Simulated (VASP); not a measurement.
A convergence study with VASP on IrO$_{2}$ (rutile): one setting is varied, all else stays as given below, so the limit is that of these other settings.

```
CELL_PARAMETERS angstrom
      4.50000     0.00000     0.00000
      0.00000     4.50000     0.00000
      0.00000     0.00000     3.15000
ATOMIC_POSITIONS crystal
  Ir 0.00000 0.00000 0.00000
  Ir 0.50000 0.50000 0.50000
  O  0.30800 0.30800 0.00000
  O  0.80800 0.19200 0.50000
  O  0.19200 0.80800 0.50000
  O  0.69200 0.69200 0.00000
```

These are PBE GGA, VASP's PBE PAW potentials (set 64) (plane waves; VASP 6.6.1) values and carry that method's errors. The tightest run used: 700 eV cut-off, 14×14×19 Γ-centred mesh, tetrahedra with Blöchl corrections, potentials Ir O.

The reference is 14×14×19 mesh, which took about 8 core-minutes. Times come from single runs on busy shared machines, so they are rough: good to a factor of about 2.

Problem. Of the settings 2×2×3 mesh; 3×3×4 mesh; 4×4×5 mesh; 4×4×6 mesh; 5×5×7 mesh; 6×6×8 mesh; 7×7×9 mesh; 7×7×10 mesh; 8×8×11 mesh; 9×9×12 mesh; 9×9×13 mesh; 10×10×14 mesh; 11×11×15 mesh; 12×12×16 mesh; 12×12×17 mesh; 13×13×18 mesh; 14×14×19 mesh, which is the lowest that keeps the difference from the reference in the stress, largest component (GPa) within 0.2 from there on, and what does it cost?

Solution. 3×3×4 mesh; its cost over the reference is about 1/20.
| setting | difference in the stress, largest component (GPa) | cost over the reference |
|---|---|---|
| 2×2×3 mesh | 0.91 | about 1/30 |
| 3×3×4 mesh | 0.14 | about 1/20 |
| 4×4×5 mesh | 0.10 | about 1/10 |
| 4×4×6 mesh | 0.14 | about 1/10 |
| 5×5×7 mesh | 0.06 | about 1/10 |
| 6×6×8 mesh | 0.13 | about 1/6 |
| 7×7×9 mesh | 0.06 | about 1/7 |
| 7×7×10 mesh | 0.07 | about 1/5 |
| 8×8×11 mesh | 0.04 | about 1/4 |
| 9×9×12 mesh | 0.01 | about 1/3 |
| 9×9×13 mesh | 0.03 | about 1/3 |
| 10×10×14 mesh | 0.01 | about 1/2 |
| 11×11×15 mesh | 0.01 | within a factor of 2 |
| 12×12×16 mesh | 0.00 | within a factor of 2 |
| 12×12×17 mesh | 0.00 | within a factor of 2 |
| 13×13×18 mesh | 0.01 | within a factor of 2 |
| 14×14×19 mesh | 0.00 | reference |

Left out are rungs that failed or repeat a setting and relaxations that didn't move; long series are thinned to 24 rows.

The compound is IrO2 in the rutile structure. The cell was not relaxed at this level.
